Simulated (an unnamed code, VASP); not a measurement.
## Cross-check of W2C between VASP and the unnamed code

Wanted: the spread between two codes on one cell, functional and k mesh. Of the first pair: The structure shown is the start of the unnamed-code relaxation below; VASP solves that cell, so the two are compared at the walk's first step.

Program: the unnamed code. Level of theory: plane waves, with VASP 6.6.1 beside it; PBE. Results are calculated unless marked as measured.

## (1) Starting point

The cell holds 3 atoms: 1 C and 2 W. Cell: a = 2.900 Å, b = 2.900 Å, c = 28.600 Å, α = 90.0°, β = 90.0°, γ = 120.0°. Vacuum lies along c. The height across the vacuum is the one that the program set for its solve, not the one typed.

## (2) the unnamed code: relaxation, PBE

The unnamed code runs on its PAW soft_1 files.

The two programs are compared at the cell with which this relaxation starts, whose forces are those of its first step.

Contents of input.yaml:

```yaml
crystal:
  lattice:
    - [2.9, 0.0, 0.0]
    - [-1.45, 2.51147, 0.0]
    - [0.0, 0.0, 20.0]
  atoms:
    - { symbol: C, position: [0.0, 0.0, 0.5] }
    - { symbol: W, position: [0.333333, 0.666667, 0.56] }
    - { symbol: W, position: [0.666667, 0.333333, 0.44] }
  periodic: [true, true, false]
kpoints:
  mp_grid: { grid: [9, 9, 1] }
hamiltonian:
  xc: pbe
  pseudopotentials: { kind: paw, paw: { folder: soft_1 } }
scf:
  occupations: { method: gaussian, width: 0.1 }
output:
  forces: true
  stress: true
  eigenvalues: true
relax:
  adjacent_minimum: "off"
  f_tol: 0.05
  max_steps: 80
  cell: { stress_2d_tol: 0.02 }
```

Command:

```console
dft run input.yaml --threads 4 --pin off --max-ram 16384MiB --backend cpu --events-out ev --progress --plain --runs-dir out
```

Numbers of over 12 decimals in the logs are rounded to 6 here.

The log of the run:

```text
Warning: crystal.periodic: the lattice vector that does not repeat stood 0.000° off the slab's normal, 20.000 Å along it as the deck builds it. The run solves the slab on a vector along the normal, 28.600 Å long, with every atom where it was (on the deck's vector they left 17.60 Å outside them, and the widest stretch free of ions among them is 1.20 Å). A fractional position that the run reports is one of the run's ce [...]
Warning: the atoms were moved onto the symmetric positions of the space group found under crystal.symmetry.tolerance 1.0e-5 (fractional; no operation is sought that the atoms, as they stand in a round, miss by more than twice it, and no atom is moved by as much as it), and the run uses the moved positions. Before a round's move an operation carried an atom to 2.90e-6 Å from where it should land, the largest such dist [...]
[...]
SCF iter   2: F=—  HF=-21019.734368 eV  |F-HF|=—  |Δ(HF+E_count)|=   2.63e-5  Δρ=1.89e-4  dr2=2.18e-4  ethr=1.02e-6  ⟨swp⟩=3.5  Hψ=499  notcnv=0
SCF iter   3: F=—  HF=-21019.734456 eV  |F-HF|=—  |Δ(HF+E_count)|=   8.82e-5  Δρ=3.42e-5  dr2=5.09e-6  ethr=6.82e-7  ⟨swp⟩=3.1  Hψ=426  notcnv=0
SCF iter   4: F=—  HF=-21019.734458 eV  |F-HF|=—  |Δ(HF+E_count)|=   1.59e-6  Δρ=1.50e-5  dr2=3.81e-7  ethr=1.59e-8  ⟨swp⟩=3.4  Hψ=523  notcnv=0
SCF iter   5: F=-21019.734458 eV  HF=-21019.734458 eV  |F-HF|=6.63e-8  |Δ(HF+E_count)|=   2.00e-7  Δρ=3.57e-6  dr2=2.13e-8  ethr=9.37e-10  ⟨swp⟩=13.2  Hψ=1553  notcnv=0
SCF 9 converged in 5 iterations: F = -21019.734458 eV  dr2 = 2.13e-8
relax step   9: F+E_penalty+E_count = -21019.73445778 eV  Δ(F+E_penalty+E_count) = -2.952e-4 eV  max|allowed force component| = 2.626e-3 eV/Å  Δτ_max = 0.0045 Å  P = +0.113 N/m  Ω = 203.557 Å³  energy of the carried Pulay correction = +8.633e-4 eV  fix = [c, alpha, beta]  reactions: c +0.000 N/m  (5 SCF iters, dr2 threshold 3.00e-7 eV, accepted)
[...]
relax step  10: F+E_penalty+E_count = -21019.73444413 eV  Δ(F+E_penalty+E_count) = +1.365e-5 eV  max|allowed force component| = 8.620e-4 eV/Å  Δτ_max = 0.0009 Å  P = -0.023 N/m  Ω = 203.734 Å³  energy of the carried Pulay correction = +8.308e-4 eV  fix = [c, alpha, beta]  reactions: c -0.000 N/m  (5 SCF iters, dr2 threshold 2.09e-8 eV, accepted)
[...]
relax step  11: F+E_penalty+E_count = -21019.73445359 eV  Δ(F+E_penalty+E_count) = -9.458e-6 eV  max|allowed force component| = 1.432e-3 eV/Å  Δτ_max = 0.0003 Å  P = +0.009 N/m  Ω = 203.685 Å³  energy of the carried Pulay correction = +8.397e-4 eV  fix = [c, alpha, beta]  reactions: c +0.000 N/m  (5 SCF iters, dr2 threshold 8.45e-10 eV, accepted)
[...]
relax step  12: F+E_penalty+E_count = -21019.73371604 eV  Δ(F+E_penalty+E_count) = +7.375e-4 eV  max|allowed force component| = 1.295e-3 eV/Å  Δτ_max = 0.0000 Å  P = -0.005 N/m  Ω = 203.685 Å³  fix = [c, alpha, beta]  reactions: c -0.000 N/m  stress off target by 4.60e-3 N/m on what of the cell is left free  SCF on the basis re-selected at this cell (its energy is not comparable with the rows above)  (7 SCF iters)
basis re-selected at this cell: Δ(F+E_penalty+E_count) = +7.375e-4 eV, ΔP = -0.014 N/m vs the last step (what re-selecting the basis moved, of the pressure what is left beyond the Pulay correction that the steps carried, after the strain that the cell walked since its last selection, with what the two solves' SCF thresholds leave and, on support functions, any second-order correction that the steps lacked; it is no m [...]
SCF converged after 7 iterations
Free energy (F): -21019.733716 eV
Harris-Foulkes:  -21019.733716 eV  (|F-HF|=1.02e-10)
Internal energy: -21019.726994 eV  (E = F + TS)
E sigma→0 (E₀):  -21019.730355 eV
Entropy (-TS):   -0.006722 eV (-2.241 meV/atom)
Fermi energy:    -5.190260 eV
--- Per-component energies (eV) ---
  E_band       = -996.502318
  E_kinetic    = 928.189733
  E_local      = -74308.903996  (includes V_loc(G=0)·N_el)
  E_nonlocal   = -26.920986
  E_hartree    = 36630.385226
  E_xc         = -580.283243
  E_vxc        = -517.835102  (∫ρ·V_xc dr)
  E_paw        = -17255.247212  (= ΣΔE_a)
  E_vpaw       = -331.802521  (= ΣTr[D̂ρ^β])
  E_aug_tail   = 0.000311  (compensation charges beyond the density's cutoff)
  E_ewald      = 33593.053172
  E_smearing   = -0.006722  (= −TS)
  E_closure    = -0.000000  (closes the sum)
  Σ components = -21019.733716   (vs F -21019.733716, Δ=0.00e0)
--- Forces (eV/Å), atoms counted from 1 ---
  atom   1  C     -0.00000000     0.00000000     0.00000000
  atom   2  W      0.00000000    -0.00000000    -0.00129502
  atom   3  W      0.00000000     0.00000000     0.00129502
  max |Σ_I F_I| component: 4.63e-18 eV/Å
--- 2D stress c σ (N/m, compression-positive) ---
       -0.004599       0.000000      -0.000000
        0.000000      -0.004599      -0.000000
       -0.000000      -0.000000      -0.000000
  P = ½ c Tr σ = -0.0046 N/m
--- Band table (eV; the first three rows and the last of 12) ---
  k-point 0: bands = ["-79.4044", "-79.3874", "-44.0473", "-43.7224", "-43.1241", "-43.1241", "-43.1044", "-43.1044", "-19.1954", "-13.4960", "-9.0009", "-9.0009", "-8.9720", "-6.1812", "-6.1149", "-5.9295", "-5.9295", "-3.8378", "-3.8378", "-3.5468"]
  k-point 1: bands = ["-79.3961", "-79.3801", "-44.0244", "-43.7146", "-43.2325", "-43.2074", "-43.1525", "-43.1248", "-18.9708", "-13.0629", "-9.6997", "-8.9450", "-8.6900", "-6.5793", "-6.4894", "-5.8834", "-5.5117", "-4.4808", "-4.2259", "-3.4939"]
  k-point 2: bands = ["-79.3750", "-79.3615", "-43.9665", "-43.7000", "-43.4953", "-43.4605", "-43.2205", "-43.1790", "-18.4151", "-12.1042", "-10.9275", "-8.9657", "-8.5290", "-7.0774", "-7.0032", "-5.7432", "-4.3835", "-4.2819", "-3.9734", "-3.3513"]
  k-point 11: bands = ["-79.3203", "-79.3203", "-43.7925", "-43.7925", "-43.7878", "-43.7019", "-43.6353", "-43.6353", "-16.9836", "-11.8713", "-11.8713", "-10.4693", "-6.6548", "-6.5636", "-6.5636", "-5.9586", "-3.4827", "-3.4827", "-2.1781", "-2.1781"]
--- Relaxed structure (11 steps of the walk, 10 accepted, 1 SCFs on fresh bases) ---
  F+E_penalty+E_count = -21019.73371604 eV   max|allowed force component| = 1.295e-3 eV/Å   (the final SCF, on the basis selected at the relaxed cell)
  cell:  # Å, volume = 203.6850 Å³
    - [2.867683, 0, 0]
    - [-1.433842, 2.483487, 0]
    - [0, 0, 28.6]
  atoms:
    - { symbol: C, position: [0, 0, 0.349650] }
    - { symbol: W, position: [0.333333, 0.666667, 0.396291] }
    - { symbol: W, position: [0.666667, 0.333333, 0.303010] }
```

Elapsed: 13 s, on 4 threads of Arm Neoverse V2, shared host; peak memory 0.47 GiB.

The column dr2 measures how far the density is from self-consistency, as an energy; F and HF (Harris–Foulkes) agree once it is small.

## (3) VASP: single point, PBE, start cell, pair 1

The same cell, functional, mesh and smearing now go to VASP, with its own data sets.

Lines of VASP's logs that name or quote its potential files are left out.

Contents of INCAR:

```
SYSTEM = W2C
PREC = Accurate
ENCUT = 520
EDIFF = 1E-06
NELM = 120
ISMEAR = 0
SIGMA = 0.1
LREAL = .FALSE.
ALGO = Normal
GGA = PE
NBANDS = 14
LASPH = .TRUE.
LORBIT = 11
LWAVE = .FALSE.
LCHARG = .FALSE.
ISIF = 2
LDIPOL = .TRUE.
IDIPOL = 3
DIPOL = 0.5 0.5 0.35
LVHAR = .TRUE.
GGA_COMPAT = .FALSE.
NELMDL = -8
KPAR = 2
```

Contents of POSCAR:

```
W2C
1.0
    2.8999980000      0.0000000000      0.0000000000
   -1.4499990000      2.5114720000      0.0000000000
    0.0000000000      0.0000000000     28.6000000000
C W
1 2
Direct
    0.0000000000      0.0000000000      0.3496503497
    0.3333333333      0.6666666667      0.3916083916
    0.6666666667      0.3333333333      0.3076923078
```

Contents of KPOINTS:

```
Automatic mesh
0
Gamma
9 9 1
0 0 0
```

The projector-augmented-wave data sets are C and W (PBE family, release 64).

Command:

```console
mpirun -np 2 vasp_std
```

The log of the run:

```text
[banner, memory and clock lines left out]
running    2 mpi-ranks, on    1 nodes
 distrk:  each k-point on    1 cores,    2 groups
 distr:  one band on    1 cores,    1 groups

 POSCAR found type information on POSCAR C W
 POSCAR found :  2 types and       3 ions
 LDA part: xc-table for (Slater+PW92), standard interpolation
 POSCAR, INCAR and KPOINTS ok, starting setup
 FFT: planning ... GRIDC
 FFT: planning ... GRID_SOFT
 FFT: planning ... GRID
 WAVECAR not read
 entering main loop
       N       E                     dE             d eps       ncg     rms          rms(c)
DAV:   1     0.105824329082E+03    0.10582E+03   -0.52812E+03   336   0.821E+02
DAV:   2    -0.234158148737E+02   -0.12924E+03   -0.12410E+03   592   0.181E+02
DAV:   3    -0.363497723751E+02   -0.12934E+02   -0.12604E+02   462   0.675E+01
DAV:   4    -0.367660200810E+02   -0.41625E+00   -0.41039E+00   478   0.143E+01
DAV:   5    -0.367807064816E+02   -0.14686E-01   -0.14674E-01   484   0.235E+00
DAV:   6    -0.367813523040E+02   -0.64582E-03   -0.64578E-03   504   0.449E-01
DAV:   7    -0.367813664740E+02   -0.14170E-04   -0.14170E-04   516   0.548E-02
DAV:   8    -0.367813665621E+02   -0.88071E-07   -0.87828E-07   432   0.451E-03    0.419E+01
DAV:   9    -0.321899072891E+02    0.45915E+01   -0.18772E+01   416   0.264E+01    0.158E+01
DAV:  10    -0.319979582136E+02    0.19195E+00   -0.15663E+00   432   0.944E+00    0.642E+00
DAV:  11    -0.319629112603E+02    0.35047E-01   -0.14880E-01   468   0.248E+00    0.508E-01
DAV:  12    -0.319580200506E+02    0.48912E-02   -0.16596E-02   490   0.813E-01    0.207E-01
DAV:  13    -0.319573365409E+02    0.68351E-03   -0.30488E-03   462   0.362E-01    0.934E-02
DAV:  14    -0.319572990824E+02    0.37459E-04   -0.13923E-04   490   0.953E-02    0.532E-02
[...]
DAV:  18    -0.319575630537E+02   -0.84375E-04   -0.63687E-06   434   0.105E-02    0.361E-03
DAV:  19    -0.319576152479E+02   -0.52194E-04   -0.20178E-06   396   0.518E-03    0.175E-03
DAV:  20    -0.319576255938E+02   -0.10346E-04   -0.60191E-07   378   0.257E-03    0.159E-03
DAV:  21    -0.319576397554E+02   -0.14162E-04   -0.97387E-07   374   0.240E-03    0.114E-03
DAV:  22    -0.319576427151E+02   -0.29597E-05   -0.49931E-08   324   0.868E-04    0.655E-04
DAV:  23    -0.319576486520E+02   -0.59370E-05   -0.21474E-07   302   0.105E-03    0.156E-04
DAV:  24    -0.319576498794E+02   -0.12274E-05   -0.40205E-08   318   0.526E-04    0.362E-04
DAV:  25    -0.319576504953E+02   -0.61590E-06   -0.17750E-08   288   0.342E-04
   1 F= -.31957650E+02 E0= -.31951015E+02  d E =-.132705E-01
```

OUTCAR, selected parts (step 3):

```text
ion  position               nearest neighbor table
   1  0.000  0.000  0.350-   2 2.06   3 2.06   3 2.06   2 2.06   3 2.06   2 2.06
   2  0.333  0.667  0.392-   1 2.06   1 2.06   1 2.06   3 2.93   3 2.93   3 2.93
   3  0.667  0.333  0.308-   1 2.06   1 2.06   1 2.06   2 2.93   2 2.93   2 2.93

  LATTYP: Found a hexagonal cell.
 ALAT       =     2.8999980000
 C/A-ratio  =     9.8620757669

 Subroutine GETGRP returns: Found 12 space group operations
 (whereof  6 operations were pure point group operations)

The static configuration has the point symmetry C_3v.
 The point group associated with its full space group is D_3d.

 Found     12 irreducible k-points:

   k-points           NKPTS =     12   k-points in BZ     NKDIM =     12   number of bands    NBANDS=     14

   dimension x,y,z NGX =    24 NGY =   24 NGZ =  216
   dimension x,y,z NGXF=    48 NGYF=   48 NGZF=  432

   ENCUT  =  520.0 eV  38.22 Ry    6.18 a.u.   5.39  5.39 53.18*2*pi/ulx,y,z

   NELECT =      16.0000    total number of electrons

 k-points in reciprocal lattice and weights: Automatic mesh
   0.00000000  0.00000000  0.00000000       0.012
   0.11111111  0.00000000  0.00000000       0.074
   0.22222222 -0.00000000  0.00000000       0.074
   0.33333333 -0.00000000  0.00000000       0.074
   0.44444444 -0.00000000  0.00000000       0.074
   0.11111111  0.11111111  0.00000000       0.074
   0.22222222  0.11111111  0.00000000       0.148
   0.33333333  0.11111111  0.00000000       0.148
   0.44444444  0.11111111  0.00000000       0.074
   0.22222222  0.22222222  0.00000000       0.074
   0.33333333  0.22222222  0.00000000       0.148
   0.33333333  0.33333333  0.00000000       0.025

 dipolmoment           0.000000      0.000000      0.000000 electrons x Angstroem

 average (electrostatic) potential at core
       1 -58.5971       2 -48.6839       3 -48.6839

 E-fermi :  -2.5823

 k-point     1 :       0.0000    0.0000    0.0000
  band No.  band energies     occupation
    ...
      5      -5.7381      2.00000
      6      -3.9428      2.00000
      7      -3.9428      2.00000
      8      -3.8315      2.00000
      9      -3.7836      2.00000
     10      -1.9861      0.00000
     11      -1.9861      0.00000
     12      -0.9111      0.00000
     13      -0.9111      0.00000
     14       0.3278      0.00000

 k-point     2 :       0.1111    0.0000    0.0000
  band No.  band energies     occupation
    ...
      5      -5.6129      2.00000
      6      -4.6400      2.00000
      7      -4.0925      2.00000
      8      -3.5783      2.00000
      9      -3.4825      2.00000
     10      -2.1963      0.00000
     11      -2.1597      0.00000
     12      -0.7439      0.00000
     13      -0.5725      0.00000
     14       1.3045      0.00000

 k-point     3 :       0.2222   -0.0000    0.0000
  band No.  band energies     occupation
    ...
      5      -6.0923      2.00000
      6      -4.9100      2.00000
      7      -4.6132      2.00000
      8      -3.0477      2.00000
      9      -2.6561      1.70345
     10      -1.8401      0.00000
     11      -1.7631      0.00000
     12      -0.4088      0.00000
     13      -0.2430      0.00000
     14       2.5634      0.00000

  Total        4.5118739      4.5118741      3.3658254      0.0000000      0.0000000      0.0000000
  in kB       34.7036745     34.7036762     25.8886912      0.0000000      0.0000000      0.0000000
  external PRESSURE =      31.7653473 kB  Pullay stress =       0.0000000 kB

  energy-cutoff  :      520.00
  volume of cell :      208.30
      direct lattice vectors                 reciprocal lattice vectors
     2.899998000  0.000000000  0.000000000     0.344827824  0.199086432  0.000000000
    -1.449999000  2.511472000  0.000000000     0.000000000  0.398172864  0.000000000
     0.000000000  0.000000000 28.600000000     0.000000000  0.000000000  0.034965035

 POSITION                                       TOTAL-FORCE (eV/Angst)
 -----------------------------------------------------------------------------------
      0.00000      0.00000     10.00000         0.000000     -0.000000      0.000000
     -0.00000      1.67431     11.20000         0.000000      0.000000      1.410924
      1.45000      0.83716      8.80000        -0.000000     -0.000000     -1.410924
 -----------------------------------------------------------------------------------
    total drift:                               -0.000000     -0.000000      0.000005

  FREE ENERGIE OF THE ION-ELECTRON SYSTEM (eV)
  ---------------------------------------------------
  free  energy   TOTEN  =       -31.9576504953 eV

  energy  without entropy=      -31.9443799875  energy(sigma->0) =      -31.95101524

 vacuum level on the upper side and lower side of the slab         2.450         2.450

 total charge
# of ion       s       p       d       tot
------------------------------------------
    1        0.894   1.665   0.000   2.559
    2        0.630   0.751   4.314   5.695
    3        0.630   0.751   4.314   5.695
--------------------------------------------------
tot          2.153   3.167   8.628  13.948

[... 3 further parts left out ...]
```

The run ends at a pressure of 3.18 GPa, with forces up to 1.4 eV/Å.

## (4) Comparison

Known differences besides the potentials themselves: the unnamed code cuts the interaction across the vacuum, VASP repeats the sheet with a dipole correction (LDIPOL); the data sets hold 32 valence electrons in the unnamed code (on its PAW soft_1 files) and 16 in VASP; the unnamed code takes its cutoff from its data sets, VASP runs at 520 eV. Total energies have different zeros and are not compared.

Forces (eV/Å; atoms numbered as in POSCAR):

```tsv
atom	unnamed code x, y, z	VASP x, y, z
C1	0.000, 0.000, 0.000	0.000, 0.000, 0.000
W2	0.000, 0.000, 1.405	0.000, 0.000, 1.411
W3	0.000, 0.000, -1.405	0.000, 0.000, -1.411
```

The forces differ by 2.6 meV/Å r.m.s., which is 0.4 % of the r.m.s. force of 0.665 eV/Å (both taken over all components). Where the cell holds vacuum, a pressure given here is an average over it and none of the material.

## (5) the unnamed code: relaxation, PBE

This run makes the geometry at which the two programs are then compared.

The structure compared here is the end of the unnamed-code relaxation.

This is the run of step 2 again, met here at its other cell.

## (6) VASP: single point, PBE, relaxed cell, pair 2

The same cell, functional, mesh and smearing now go to VASP, with its own data sets.

INCAR is that of step 3.

Contents of POSCAR:

```
W2C
1.0
    2.8676834885      0.0000000000      0.0000000000
   -1.4338417442      2.4834867510      0.0000000000
    0.0000000000      0.0000000000     28.6000000000
C W
1 2
Direct
    0.0000000000      0.0000000000      0.3496503497
    0.3333333333      0.6666666667      0.3962911893
    0.6666666667      0.3333333333      0.3030095100
```

KPOINTS is that of step 3.

Command:

```console
mpirun -np 2 vasp_std
```

The log of the run:

```text
[... set-up lines as in an earlier step ...]
 entering main loop
       N       E                     dE             d eps       ncg     rms          rms(c)
DAV:   1     0.986941674773E+02    0.98694E+02   -0.51853E+03   336   0.819E+02
DAV:   2    -0.249657607037E+02   -0.12366E+03   -0.11912E+03   596   0.174E+02
DAV:   3    -0.363852160020E+02   -0.11419E+02   -0.11101E+02   462   0.629E+01
DAV:   4    -0.367620436825E+02   -0.37683E+00   -0.37395E+00   514   0.130E+01
[...]
DAV:  22    -0.321440633715E+02   -0.91620E-05   -0.37895E-07   356   0.125E-03    0.578E-04
DAV:  23    -0.321440675542E+02   -0.41828E-05   -0.15723E-07   316   0.855E-04    0.172E-04
DAV:  24    -0.321440684610E+02   -0.90676E-06   -0.28586E-08   312   0.461E-04
   1 F= -.32144068E+02 E0= -.32140595E+02  d E =-.694756E-02
```

Parts of OUTCAR (step 6):

```text
  Total       -0.3052599     -0.3052599     -0.0843036     -0.0000000      0.0000000      0.0000000
  in kB       -2.4011610     -2.4011610     -0.6631281     -0.0000000      0.0000000      0.0000000
  external PRESSURE =      -1.8218167 kB  Pullay stress =       0.0000000 kB

 POSITION                                       TOTAL-FORCE (eV/Angst)
 -----------------------------------------------------------------------------------
      0.00000      0.00000     10.00000        -0.000000      0.000000      0.000000
     -0.00000      1.65566     11.33393         0.000000      0.000000     -0.023968
      1.43384      0.82783      8.66607        -0.000000      0.000000      0.023968
 -----------------------------------------------------------------------------------
    total drift:                               -0.000000      0.000000      0.000008

  FREE ENERGIE OF THE ION-ELECTRON SYSTEM (eV)
  ---------------------------------------------------
  free  energy   TOTEN  =       -32.1440684610 eV

  energy  without entropy=      -32.1371208981  energy(sigma->0) =      -32.14059468

[... 1 part as in an earlier step ...]

[... 2 further parts left out ...]
[key lines of the parts left out:]
E-fermi :  -2.7075
```

The run ends at a pressure of -0.18 GPa, with forces up to 0.024 eV/Å.

## (7) Differences

What differs besides the data sets and the points named for the pairs above, as far as they apply: the data sets hold 32 valence electrons in the unnamed code (on its PAW soft_1 files) and 16 in VASP. Total energies have different zeros and are not compared.

The largest component of a force difference here is 23 meV/Å. Where the cell holds vacuum, a pressure given here is an average over it and none of the material.

[end of part 1 of 2]

[Lines on the potential files, build, host, timing and source positions are cut from VASP's logs without a mark.]

[Logs are printed without paths, hosts, clocks, repeated set-up lines and the standing remarks that a program may print on its own settings, such as how far it seeks lower states.]

[Hosts, paths, dates, database ids (printed as entryN), source tags and the programs' standing remarks are cut or masked in the printed files.]

[VASP runs that did not converge can be left out without a line of their own.]
